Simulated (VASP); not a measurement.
Set up this calculation in VASP 6.6.1, as the native input.

| Property | Result |
| --- | --- |
| Task | single point |
| Functional | r2SCAN |
| Potentials or basis | VASP PAW PBE potentials, release 64 (Ho, O) |
| Cutoff | 520 eV |
| k mesh | 7 × 7 × 6 |
| Occupations | gaussian, width 0.05 eV |
| Spin | collinear spin, random start |
| Starting moments | [-3.29, 0.0] μB |
| Hubbard terms | Ho f U = 4 eV |
| Further INCAR settings | ALGO = Normal; EDIFF = 1e-06 |

The structure of HoO lies in POSCAR:

```
HoO
1.0
    3.0640300800      0.0000000000      0.0000000000
   -1.5320150400      2.6535278900      0.0000000000
    0.0000000000      0.0000000000      2.9903415500
Ho O
1 1
Direct
    0.0000000000      0.0000000000      0.0000000000
    0.6666666667      0.3333333333      0.5000000000
```

The cell comes from a database or a generator and needn't be the stable form of this composition.

These files were run (other wordings do the same):

INCAR

```
PREC = Accurate
ENCUT = 520
EDIFF = 1E-6
ISMEAR = 0
SIGMA = 0.05
LREAL = F
LASPH = T
NELM = 150
ALGO = Normal
ISIF = 2
LWAVE = F
LCHARG = F
ISPIN = 2
MAGMOM = -3.29 0
LORBIT = 11
LMAXMIX = 6
LDAU = T
LDAUTYPE = 2
LDAUL = 3 -1
LDAUU = 4 0
LDAUJ = 0 0
LDAUPRINT = 1
METAGGA = R2SCAN
LMIXTAU = T
```

KPOINTS

```
Automatic mesh
0
Gamma
  7 7 6
```

Potentials or basis: VASP PAW PBE potentials, release 64 (Ho, O).

Run with:

```sh
$ cat potpaw_PBE.64/Ho/POTCAR potpaw_PBE.64/O/POTCAR > POTCAR
$ mpirun -np 1 vasp_std > vasp.out
```

It gave:

```json
{
  "Pressure": "28.4 GPa",
  "Band gap on the k mesh": "none (metal or under the smearing width)",
  "Net moment": "-3.74 μB per cell",
  "Site moments": "Ho -3.81; O +0.04 μB",
  "Valence electrons inside the program's atomic spheres": "Ho 18.68; O 5.11"
}
```

Caveat: the magnetic or orbital state may not be the lowest; the pressure on the cell as given is tens of GPa; the PAW data sets were made with another functional, which shifts forces and pressure a little; spin-orbit coupling is left out, which moves the levels of the heavy elements.

Run time: 96 s on 1 thread of Intel(R) Xeon(R) 6975P-C (Granite Rapids), on a shared host, peak memory 0.19 GiB.
